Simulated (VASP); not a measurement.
Method: vdW-DF-cx, VASP's PBE PAW potentials (set 64) (plane waves; VASP).

VASP ran on this input.

POSCAR:
```
TlCl
1
    3.8558689323     0.0000000000     0.0000000000
    0.0000000000     3.8558689323     0.0000000000
    0.0000000000     0.0000000000     3.8558689323
Tl Cl
1 1
Direct
  0.0000000000   0.0000000000   0.0000000000
  0.5000000000   0.5000000000   0.5000000000
```

INCAR:
```
! general
SYSTEM    =  TlCl
PREC      =  Accurate
ENCUT     =  520
LREAL     =  .False.
LASPH     =  .True.

! electronic loop
EDIFF     =  1E-7
NELM      =  100
ALGO      =  Normal
LMAXMIX   =  4

! smearing
ISMEAR    =  0
SIGMA     =  0.05

! functional
GGA       =  CX
LUSE_VDW  =  .True.
AGGAC     =  0.0

! ions
ISIF      =  2

! output
LWAVE     =  .False.
LCHARG    =  .False.
```

### KPOINTS
```
Automatic mesh
0
gamma
  7 7 7
0 0 0
```

POTCAR, in this order: Tl_d Cl (PBE.64 set). Program: vasp_std.

What VASP printed:

File OSZICAR:
```
       N       E                     dE             d eps       ncg     rms          rms(c)
DAV:   1     0.105996022241E+03    0.10600E+03   -0.10135E+04   568   0.126E+03
DAV:   2     0.232406955404E+01   -0.10367E+03   -0.10038E+03   680   0.263E+02
DAV:   3    -0.167941118939E+01   -0.40035E+01   -0.39977E+01   650   0.469E+01
DAV:   4    -0.170692680140E+01   -0.27516E-01   -0.27514E-01   686   0.459E+00
DAV:   5    -0.170730917180E+01   -0.38237E-03   -0.38237E-03   668   0.525E-01    0.293E+00
DAV:   6    -0.136153606567E+01    0.34577E+00   -0.70930E-01   668   0.505E+00    0.193E+00
DAV:   7    -0.133839527458E+01    0.23141E-01   -0.14019E-01   584   0.201E+00    0.118E+00
DAV:   8    -0.133837418945E+01    0.21085E-04   -0.21998E-02   614   0.117E+00    0.195E-01
DAV:   9    -0.133813029636E+01    0.24389E-03   -0.18512E-03   680   0.248E-01    0.102E-01
DAV:  10    -0.133839568162E+01   -0.26539E-03   -0.54642E-04   602   0.150E-01    0.284E-02
DAV:  11    -0.133839554734E+01    0.13429E-06   -0.11991E-05   732   0.275E-02    0.105E-02
DAV:  12    -0.133839659157E+01   -0.10442E-05   -0.41492E-06   628   0.168E-02    0.334E-03
DAV:  13    -0.133839659307E+01   -0.15032E-08   -0.18031E-06   632   0.868E-03    0.133E-03
DAV:  14    -0.133839654268E+01    0.50395E-07   -0.16457E-07   448   0.275E-03
   1 F= -.13383965E+01 E0= -.13383965E+01  d E =-.112944E-13
```

**OUTCAR**
```
------------------------ aborting loop because EDIFF is reached ----------------------------------------
  FORCE on cell =-STRESS in cart. coord.  units (eV):
  Direction    XX          YY          ZZ          XY          YZ          ZX
  --------------------------------------------------------------------------------------
  Total       -0.5469114     -0.5469114     -0.5469114     -0.0000000      0.0000000      0.0000000
  in kB      -15.2848351    -15.2848351    -15.2848351     -0.0000000      0.0000000      0.0000000
  external PRESSURE =     -15.2848351 kB  Pullay stress =       0.0000000 kB
  volume of cell :       57.33
      direct lattice vectors                 reciprocal lattice vectors
     3.855868932  0.000000000  0.000000000     0.259344915  0.000000000  0.000000000
     0.000000000  3.855868932  0.000000000     0.000000000  0.259344915  0.000000000
     0.000000000  0.000000000  3.855868932     0.000000000  0.000000000  0.259344915
  FREE ENERGIE OF THE ION-ELECTRON SYSTEM (eV)
  ---------------------------------------------------
  free  energy   TOTEN  =        -1.3383965427 eV

  energy  without entropy=       -1.3383965427  energy(sigma->0) =       -1.33839654
```
(Selected blocks of OUTCAR.)

OUTCAR:
```
 val. band max:        2.2503859405   @ k =   0.4286   0.0000   0.0000

 cond. band min:       4.7865505790   @ k =   0.4286   0.0000   0.0000


 Fermi energy:         2.4978753363

 k-point     1 :       0.0000    0.0000    0.0000
  band No.  band energies     occupation
      1     -11.1925      2.00000
      2      -7.4498      2.00000
      3      -7.4498      2.00000
      4      -7.2132      2.00000
      5      -7.2132      2.00000
      6      -7.2132      2.00000
      7      -2.1515      2.00000
      8       0.9888      2.00000
      9       0.9888      2.00000
     10       0.9888      2.00000
     11      10.1135      0.00000
     12      10.1135      0.00000
     13      10.1135      0.00000
     14      10.3016      0.00000

 k-point     2 :       0.1429    0.0000    0.0000
  band No.  band energies     occupation
      1     -11.1491      2.00000
      2      -7.4472      2.00000
      3      -7.4177      2.00000
      4      -7.2279      2.00000
      5      -7.2279      2.00000
      6      -7.2119      2.00000
      7      -2.3150      2.00000
      8       1.0635      2.00000
      9       1.0635      2.00000
     10       1.1373      2.00000
     11       8.3542      0.00000
     12       9.8899      0.00000
     13       9.8899      0.00000
     14      10.4265      0.00000

 k-point     3 :       0.2857    0.0000    0.0000
  band No.  band energies     occupation
      1     -11.0475      2.00000
      2      -7.4414      2.00000
      3      -7.3480      2.00000
      4      -7.2605      2.00000
      5      -7.2605      2.00000
      6      -7.2088      2.00000
      7      -2.6647      2.00000
      8       1.2392      2.00000
      9       1.2392      2.00000
     10       1.5928      2.00000
     11       6.3331      0.00000
     12       9.3847      0.00000
     13       9.3847      0.00000
     14      10.7746      0.00000

 k-point     4 :       0.4286    0.0000    0.0000
  band No.  band energies     occupation
...
```

Unless said otherwise, spin-orbit coupling is left out, though it shifts the bands of the heavy elements here.

The compound is TlCl in the CsCl type structure. This cell is one point of a volume scan, at 1.06 of the reference volume.
